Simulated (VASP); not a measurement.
Method: PBE GGA, VASP's PBE PAW potentials (set 64) (plane waves; VASP 6.6.1).

VASP ran on this input.

**INCAR**
```
# general
SYSTEM  = GaSe
PREC    = Accurate
ENCUT   = 300
LREAL   = .False.
LASPH   = .True.
NBANDS  = 46

# electronic loop
EDIFF   = 1E-6
NELM    = 100
ALGO    = Normal
LMAXMIX = 4

# smearing
ISMEAR  = 0
SIGMA   = 0.01

# functional
GGA     = PE

# ions
ISIF    = 2

# output
LWAVE   = .False.
LCHARG  = .False.
```

**POSCAR**
```
GaSe
1
    3.8295360000     0.0000000000     0.0000000000
   -1.9147680000     3.3164750000     0.0000000000
    0.0000000000     0.0000000000    16.7751470000
Ga Se
4 4
Direct
  0.3333330000   0.6666670000   0.1761400000
  0.6666670000   0.3333330000   0.8238600000
  0.6666670000   0.3333330000   0.6761400000
  0.3333330000   0.6666670000   0.3238600000
  0.3333330000   0.6666670000   0.6061300000
  0.6666670000   0.3333330000   0.3938700000
  0.6666670000   0.3333330000   0.1061300000
  0.3333330000   0.6666670000   0.8938700000
```

**KPOINTS**
```
Automatic mesh
0
Gamma
6 6 1
0 0 0
```

POTCAR, in this order: Ga_d Se (PBE.64 set). Program: vasp_std.

The run wrote:

**OSZICAR**
```
       N       E                     dE             d eps       ncg     rms          rms(c)
DAV:   1     0.579447056776E+03    0.57945E+03   -0.26060E+04   672   0.160E+03
DAV:   2     0.573819571213E+02   -0.52207E+03   -0.50737E+03   732   0.438E+02
DAV:   3    -0.253458719724E+02   -0.82728E+02   -0.79739E+02   750   0.143E+02
DAV:   4    -0.306611766022E+02   -0.53153E+01   -0.52625E+01   788   0.390E+01
DAV:   5    -0.308160157710E+02   -0.15484E+00   -0.15454E+00   786   0.617E+00    0.712E+00
DAV:   6    -0.303602866136E+02    0.45573E+00   -0.83368E-01   874   0.126E+01    0.437E+00
DAV:   7    -0.303052148886E+02    0.55072E-01   -0.65827E-01   738   0.367E+00    0.804E-01
DAV:   8    -0.303075125863E+02   -0.22977E-02   -0.87938E-02   722   0.278E+00    0.402E-01
DAV:   9    -0.303096383103E+02   -0.21257E-02   -0.13850E-02   778   0.970E-01    0.161E-01
DAV:  10    -0.303096553451E+02   -0.17035E-04   -0.19818E-03   776   0.294E-01    0.718E-02
DAV:  11    -0.303099060135E+02   -0.25067E-03   -0.59845E-04   778   0.108E-01    0.216E-02
DAV:  12    -0.303099393718E+02   -0.33358E-04   -0.87352E-05   734   0.756E-02    0.234E-02
DAV:  13    -0.303099480065E+02   -0.86347E-05   -0.28013E-05   740   0.332E-02    0.520E-03
DAV:  14    -0.303099470018E+02    0.10047E-05   -0.76777E-06   782   0.231E-02    0.275E-03
DAV:  15    -0.303099471698E+02   -0.16800E-06   -0.81619E-07   446   0.533E-03
   1 F= -.30309947E+02 E0= -.30309947E+02  d E =-.981729E-30
```

**OUTCAR**
```
------------------------ aborting loop because EDIFF is reached ----------------------------------------
  FORCE on cell =-STRESS in cart. coord.  units (eV):
  Direction    XX          YY          ZZ          XY          YZ          ZX
  --------------------------------------------------------------------------------------
  Total       -0.4292889     -0.4292888     -0.0922788      0.0000000     -0.0000000     -0.0000000
  in kB       -3.2282788     -3.2282779     -0.6939425      0.0000000     -0.0000000     -0.0000000
  external PRESSURE =      -2.3834997 kB  Pullay stress =       0.0000000 kB
  volume of cell :      213.05
      direct lattice vectors                 reciprocal lattice vectors
     3.829536000  0.000000000  0.000000000     0.261128241  0.150762481  0.000000000
    -1.914768000  3.316475000  0.000000000     0.000000000  0.301524962  0.000000000
     0.000000000  0.000000000 16.775147000     0.000000000  0.000000000  0.059611996
  FREE ENERGIE OF THE ION-ELECTRON SYSTEM (eV)
  ---------------------------------------------------
  free  energy   TOTEN  =       -30.3099471698 eV

  energy  without entropy=      -30.3099471698  energy(sigma->0) =      -30.30994717
```
(Selected blocks of OUTCAR.)

At this cut-off the stress carries a Pulay error, which pulls relaxed volumes low.

The structure comes from a computed database's GaSe entry, a phase known from measurement. The cell was not relaxed at this level. The run is one of a series of settings (NBANDS = 46 against the base run), some of them coarse on purpose.
